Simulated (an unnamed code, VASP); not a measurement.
# YC3: VASP beside the unnamed code, part 2 of 2

Aim: how closely do two programs agree when they are given the same cell, functional and k mesh? The cell is generated by rule, not measured, and may not be a known phase. The cell is taken from a series of runs on this material, whose earlier steps may have relaxed, scaled, displaced or heated it; both programs get it as it stands.

VASP 6.6.1 and the unnamed code.

So far: Starting point; the unnamed code: relaxation of cell and atoms, PBEsol.

**3. VASP: relaxation of cell and atoms, PBEsol**

Level of this step: PBEsol; plane waves and PAW (Y_sv, C); invented cell (VASP).

The same cell, functional, mesh and smearing now go to VASP, with its own data sets.

Lines of VASP's logs that name or quote its potential files are left out.

Input file INCAR:

```
SYSTEM = YC3
PREC = Accurate
ENCUT = 600
EDIFF = 1E-07
NELM = 120
ISMEAR = 1
SIGMA = 0.15
LREAL = .FALSE.
ALGO = Normal
GGA = PS
NBANDS = 31
LASPH = .TRUE.
LORBIT = 11
LWAVE = .FALSE.
LCHARG = .FALSE.
ISIF = 3
IBRION = 2
NSW = 80
EDIFFG = -0.005
GGA_COMPAT = .FALSE.
NELMIN = 4
KPAR = 2
```

Input file POSCAR:

```
YC3
1.0
    3.4934150000      0.0000000000      0.0000000000
    0.0000000000      3.4934150000      0.0000000000
    0.0000000000      0.0000000000      6.9868300000
Y C
2 6
Direct
    0.0000000000      0.0000000000      0.0000000000
    0.0000000000      0.0000000000      0.5000000000
    0.8377641935      0.4436246481      0.2500000000
    0.1622358065      0.5563753519      0.7500000000
    0.5563753519      0.1622358065      0.2500000000
    0.4436246481      0.8377641935      0.7500000000
    0.5000000000      0.5000000000      0.0000000000
    0.5000000000      0.5000000000      0.5000000000
```

Input file KPOINTS:

```
Automatic mesh
0
Gamma
8 8 4
0 0 0
```

PAW data sets: Y_sv and C (PBE family, release 64).

Run with:

```
$ mpirun -np 2 vasp_std
```

Numbers of over 12 decimals in the logs are rounded to 6 here.

Log:

```text
[banner, memory and clock lines left out]
running    2 mpi-ranks, on    1 nodes
 distrk:  each k-point on    1 cores,    2 groups
 distr:  one band on    1 cores,    1 groups

 POSCAR found type information on POSCAR Y C
 POSCAR found :  2 types and       8 ions
|                                                                             |
|               ----> ADVICE to this user running VASP <----                  |
|                                                                             |
|     You enforced a specific xc type in the INCAR file but a different       |
|     [... a line on the potential file left out ...]
|     I HOPE YOU KNOW WHAT YOU ARE DOING!                                     |
|                                                                             |

 LDA part: xc-table for (Slater+PW92), standard interpolation
 POSCAR, INCAR and KPOINTS ok, starting setup
 FFT: planning ... GRIDC
 FFT: planning ... GRID_SOFT
 FFT: planning ... GRID
 WAVECAR not read
 entering main loop
       N       E                     dE             d eps       ncg     rms          rms(c)
DAV:   1     0.219794532321E+03    0.21979E+03   -0.26019E+04  3906   0.164E+03
DAV:   2    -0.461426277825E+02   -0.26594E+03   -0.25436E+03  4767   0.334E+02
DAV:   3    -0.636475758398E+02   -0.17505E+02   -0.16903E+02  5829   0.657E+01
DAV:   4    -0.646116315405E+02   -0.96406E+00   -0.96124E+00  5610   0.141E+01
DAV:   5    -0.646344173313E+02   -0.22786E-01   -0.22783E-01  5272   0.229E+00    0.607E+01
DAV:   6    -0.614548314434E+02    0.31796E+01   -0.89681E+00  4495   0.149E+01    0.435E+01
DAV:   7    -0.618597915485E+02   -0.40496E+00   -0.77789E+00  5275   0.123E+01    0.843E+00
DAV:   8    -0.612918095249E+02    0.56798E+00   -0.29291E+00  4698   0.755E+00    0.245E+00
DAV:   9    -0.612365038138E+02    0.55306E-01   -0.41291E-01  4808   0.326E+00    0.746E-01
DAV:  10    -0.612368805038E+02   -0.37669E-03   -0.52025E-02  4769   0.121E+00    0.573E-01
DAV:  11    -0.612355876631E+02    0.12928E-02   -0.57715E-03  5731   0.349E-01    0.109E-01
DAV:  12    -0.612355499486E+02    0.37714E-04   -0.91525E-04  5117   0.169E-01    0.751E-02
DAV:  13    -0.612355491580E+02    0.79057E-06   -0.73567E-05  5700   0.417E-02    0.378E-02
DAV:  14    -0.612355477163E+02    0.14418E-05   -0.15644E-05  4931   0.228E-02    0.185E-02
DAV:  15    -0.612355478418E+02   -0.12551E-06   -0.20057E-06  4734   0.939E-03    0.479E-03
DAV:  16    -0.612355477731E+02    0.68675E-07   -0.21003E-07  3412   0.248E-03
   1 F= -.61235548E+02 E0= -.61234571E+02  d E =-.612355E+02
[... from here on, the cycles between the ionic steps are left out ...]
   2 F= -.61730881E+02 E0= -.61730604E+02  d E =-.495333E+00
  30 F= -.63935397E+02 E0= -.63935442E+02  d E =-.131721E-02
  31 F= -.63935633E+02 E0= -.63935680E+02  d E =-.155404E-02
  32 F= -.63936212E+02 E0= -.63936052E+02  d E =-.578148E-03
  33 F= -.63936330E+02 E0= -.63936241E+02  d E =-.696413E-03
  34 F= -.63936494E+02 E0= -.63936376E+02  d E =-.163923E-03
  35 F= -.63936723E+02 E0= -.63936517E+02  d E =-.393616E-03
  36 F= -.63936725E+02 E0= -.63936511E+02  d E =-.394999E-03
  37 F= -.63936731E+02 E0= -.63936506E+02  d E =-.580675E-05
  38 F= -.63936744E+02 E0= -.63936524E+02  d E =-.192795E-04
 curvature:  -0.32 expect dE=-0.215E-04 dE for cont linesearch -0.894E-08
 trial: gam= 0.86206 g(F)=  0.257E-04 g(S)=  0.419E-04 ort =-0.170E-05 (trialstep = 0.597E+00)
 search vector abs. value=  0.141E-03
 bond charge predicted
       N       E                     dE             d eps       ncg     rms          rms(c)
DAV:   1    -0.639368088770E+02   -0.64728E-04   -0.39907E-03  3906   0.378E-01    0.545E-02
DAV:   2    -0.639367830735E+02    0.25803E-04   -0.13052E-04  4962   0.613E-02    0.294E-02
DAV:   3    -0.639367656682E+02    0.17405E-04   -0.40311E-05  5481   0.372E-02    0.158E-02
DAV:   4    -0.639367664998E+02   -0.83160E-06   -0.62886E-06  5959   0.106E-02    0.131E-02
DAV:   5    -0.639367672382E+02   -0.73832E-06   -0.57557E-07  5148   0.411E-03    0.190E-03
DAV:   6    -0.639367673957E+02   -0.15752E-06   -0.84524E-08  3084   0.142E-03    0.946E-04
DAV:   7    -0.639367674115E+02   -0.15832E-07   -0.72481E-08  2880   0.120E-03
  39 F= -.63936767E+02 E0= -.63936575E+02  d E =-.233006E-04
 trial-energy change:   -0.000023  1 .order   -0.000023   -0.000039   -0.000007
 step:   0.7221(harm=  0.7221)  dis= 0.00045  next Energy=   -63.936768 (dE=-0.239E-04)
 reached required accuracy - stopping structural energy minimisation
```

Parts of OUTCAR (step 3):

```text
ion  position               nearest neighbor table
   1  0.000  0.000  0.000-   3 2.40   4 2.40   5 2.40   6 2.40   7 2.47   7 2.47   7 2.47   7 2.47
                             4 2.67   6 2.67   5 2.67   3 2.67   2 3.49   2 3.49
   2  0.000  0.000  0.500-   3 2.40   4 2.40   5 2.40   6 2.40   8 2.47   8 2.47   8 2.47   8 2.47
                             4 2.67   6 2.67   5 2.67   3 2.67   1 3.49   1 3.49
   3  0.838  0.444  0.250-   5 1.39   2 2.40   1 2.40   2 2.67   1 2.67
   4  0.162  0.556  0.750-   6 1.39   2 2.40   1 2.40   1 2.67   2 2.67
   5  0.556  0.162  0.250-   3 1.39   2 2.40   1 2.40   1 2.67   2 2.67
   6  0.444  0.838  0.750-   4 1.39   2 2.40   1 2.40   2 2.67   1 2.67
   7  0.500  0.500  0.000-   1 2.47   1 2.47   1 2.47   1 2.47
   8  0.500  0.500  0.500-   2 2.47   2 2.47   2 2.47   2 2.47

  LATTYP: Found a simple tetragonal cell.
 ALAT       =     3.4934150000
 C/A-ratio  =     2.0000000000

 Subroutine GETGRP returns: Found  8 space group operations
 (whereof  4 operations were pure point group operations)

The static configuration has the point symmetry C_2h.
 The point group associated with its full space group is D_2h.

 Found     63 irreducible k-points:

   k-points           NKPTS =     63   k-points in BZ     NKDIM =     63   number of bands    NBANDS=     31

   dimension x,y,z NGX =    28 NGY =   28 NGZ =   56
   dimension x,y,z NGXF=    56 NGYF=   56 NGZF=  112

   ENCUT  =  600.0 eV  44.10 Ry    6.64 a.u.   6.98  6.98 13.95*2*pi/ulx,y,z

   NELECT =      46.0000    total number of electrons

 k-points in reciprocal lattice and weights: Automatic mesh
   0.00000000  0.00000000  0.00000000       0.004
   0.12500000  0.00000000  0.00000000       0.016
   0.25000000  0.00000000  0.00000000       0.016
   0.37500000  0.00000000  0.00000000       0.016
   0.50000000  0.00000000  0.00000000       0.008
   0.12500000  0.12500000  0.00000000       0.008
  -0.12500000  0.12500000  0.00000000       0.008
   0.25000000  0.12500000  0.00000000       0.016
  -0.12500000  0.25000000  0.00000000       0.016
[...]
0.50000000  0.37500000  0.50000000       0.016
   0.50000000  0.50000000  0.50000000       0.004

 average (electrostatic) potential at core
       1 -33.4006       2 -33.4006       3 -49.8775       4 -49.8775       5 -49.8775
       6 -49.8775       7 -49.6394       8 -49.6394

 E-fermi :   6.0183

 k-point     1 :       0.0000    0.0000    0.0000
  band No.  band energies     occupation
    ...
     20       3.3377      2.00000
     21       3.5549      2.00000
     22       4.9510      2.00000
     23       5.1248      2.00000
     24       5.4042      2.00000
     25       6.7014     -0.00000
     26       8.7503     -0.00000
     27       8.8137     -0.00000
     28       8.8249     -0.00000
     29       9.0966      0.00000
    ...

 k-point     2 :       0.1250    0.0000    0.0000
  band No.  band energies     occupation
    ...
     20       3.2903      2.00000
     21       4.1776      2.00000
     22       4.7413      2.00000
     23       5.3022      2.00000
     24       5.5888      2.00039
     25       6.3535     -0.00698
     26       7.9494     -0.00000
     27       8.8200     -0.00000
     28       9.0188      0.00000
     29       9.5577      0.00000
    ...

 k-point     3 :       0.2500    0.0000    0.0000
  band No.  band energies     occupation
    ...
     20       3.3331      2.00000
     21       4.1559      2.00000
     22       4.9596      2.00000
     23       5.6634      2.00413
     24       5.7294      2.02017
     25       6.2948     -0.02566
     26       7.8779     -0.00000
     27       8.8247     -0.00000
     28       9.6042      0.00000
     29       9.9372      0.00000
    ...

  Total        0.0132226      0.0132226     -0.0073463      0.0103726      0.0000000      0.0000000
  in kB        0.2460497      0.2460497     -0.1367017      0.1930155      0.0000000      0.0000000
  external PRESSURE =       0.1184659 kB  Pullay stress =       0.0000000 kB

  energy-cutoff  :      600.00
  volume of cell :       86.10
      direct lattice vectors                 reciprocal lattice vectors
     3.630687583 -0.076919505 -0.000000000     0.275553603  0.005837860  0.000000000
    -0.076919505  3.630687583 -0.000000000     0.005837860  0.275553603 -0.000000000
    -0.000000000  0.000000000  6.534634946     0.000000000  0.000000000  0.153030737

 POSITION                                       TOTAL-FORCE (eV/Angst)
 -----------------------------------------------------------------------------------
      0.00000      0.00000      0.00000         0.000000      0.000000      0.000000
      0.00000      0.00000      3.26732         0.000000      0.000000      0.000000
      2.62298      1.90803      1.63366        -0.000701     -0.001192      0.000000
      0.93078      1.64574      4.90098         0.000701      0.001192     -0.000000
      1.64574      0.93078      1.63366         0.001192      0.000701     -0.000000
      1.90803      2.62298      4.90098        -0.001192     -0.000701      0.000000
      1.77688      1.77688     -0.00000        -0.000000      0.000000      0.000000
      1.77688      1.77688      3.26732         0.000000      0.000000      0.000000
 -----------------------------------------------------------------------------------
    total drift:                                0.000000      0.000000     -0.000000

  FREE ENERGIE OF THE ION-ELECTRON SYSTEM (eV)
  ---------------------------------------------------
  free  energy   TOTEN  =       -63.9367674115 eV

  energy  without entropy=      -63.9361906517  energy(sigma->0) =      -63.93657516

 reached required accuracy - stopping structural energy minimisation

 total charge
# of ion       s       p       d       f       tot
--------------------------------------------------
    1        2.169   6.480   1.215   0.105   9.969
    2        2.169   6.480   1.215   0.105   9.969
    3        0.913   1.472   0.000   0.000   2.385
    4        0.913   1.472   0.000   0.000   2.385
    5        0.913   1.472   0.000   0.000   2.385
    6        0.913   1.472   0.000   0.000   2.385
    7        0.893   1.353   0.000   0.000   2.246
    8        0.893   1.353   0.000   0.000   2.246
--------------------------------------------------
tot          9.777  21.553   2.430   0.209  33.969

[... 3 further parts left out ...]
```

CONTCAR:

```
YC3
   1.00000000000000
     3.6306875826519502   -0.0769195052598321   -0.0000000000000000
    -0.0769195052598321    3.6306875826519502   -0.0000000000000000
    -0.0000000000000000    0.0000000000000000    6.5346349461597839
  Y               C
     2     6
Direct
     0.0000000000000000    0.0000000000000000    0.0000000000000000
     0.0000000000000000    0.0000000000000000    0.5000000000000000
     0.7339114023837519    0.5410761460967161    0.2500000000000000
     0.2660885976162482    0.4589238539032837    0.7500000000000000
     0.4589238539032837    0.2660885976162481    0.2500000000000000
     0.5410761460967161    0.7339114023837519    0.7500000000000000
     0.5000000000000000    0.5000000000000000    0.0000000000000000
     0.5000000000000000    0.5000000000000000    0.5000000000000000
```

The run keeps the 8 symmetry operations of its start, so it cannot find a distortion of lower symmetry.

**4. Comparison**

Known differences besides the potentials themselves: the cutoff is 420 eV in the unnamed code and 600 eV in VASP; the unnamed code makes its cores anew for this functional, VASP keeps those of its PBE data sets; the unnamed code adds a Pulay correction to the stress that steers its cell, VASP none. Total energies have different zeros and are not compared.

The two programs side by side:

```csv
quantity,unnamed code,VASP,difference
volume (Å³),86.16,86.10,+0.07 %
"edge a after relaxation, in the typed setting (Å)",3.632,3.631,+0.02 %
"edge c after relaxation, in the typed setting (Å)",6.536,6.535,+0.02 %
```

**5. Outcome**

| Item | Value |
| --- | --- |
| difference in volume (relaxation of cell and atoms, PBEsol) | 0.070 % |

In words: The difference in volume is 0.070 % (relaxation of cell and atoms, PBEsol), within the 1.2 % picked in this series as the mark of a large difference, as far as the stopping tolerances let one tell. Such differences can come from data sets, numerical settings and the points named under the comparisons, not from the functional's error against experiment.

[Lines on the potential files, build, host, timing and source positions are cut from VASP's logs without a mark.]

[Logs are printed without paths, hosts, clocks, repeated set-up lines and the standing remarks that a program may print on its own settings, such as how far it seeks lower states.]

[Hosts, paths, dates, database ids (printed as entryN), source tags and the programs' standing remarks are cut or masked in the printed files.]

[VASP runs that did not converge can be left out without a line of their own.]
